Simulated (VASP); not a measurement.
Ce (space group Cmcm): computed properties

Computed with PBEsol GGA, VASP's PBE PAW potentials (set 64) (plane waves; VASP).

For Ce, the space group is Cmcm (63), the cell is a = 3.0294 Å, b = 6.0756 Å, c = 5.1251 Å, α = β = γ = 90.00° and the volume per atom is 23.58 Å³/atom. The band gap (over mesh and band path) comes out as none (metal, semimetal or under 0.01 eV) and the band gap with spin-orbit coupling is none (metallic). The density comes out as 9.87 g/cm³.

Ce has the orthorhombic space group Cmcm (No. 63), Pearson symbol oS4. Cell: a = 3.0294 Å, b = 6.0756 Å, c = 5.1251 Å, α = β = γ = 90.00°. Ce on 4c has 16 Ce at 2.819–4.138 Å. (Neighbours: up to the widest gap in distance over summed covalent radii, below 1.35, at either atom.)
(The calculation used a cell of 2 atoms; values per cell refer to that cell.)

The structure comes from a measured Ce entry (Cmcm) of the Crystallography Open Database, whose conditions weren't checked. This is the α-uranium-type structure, which cerium takes under high pressure; at ambient conditions cerium is fcc (γ-Ce) and much less dense. The structure was relaxed first. Symmetry was kept, so distortions that lower it aren't found.
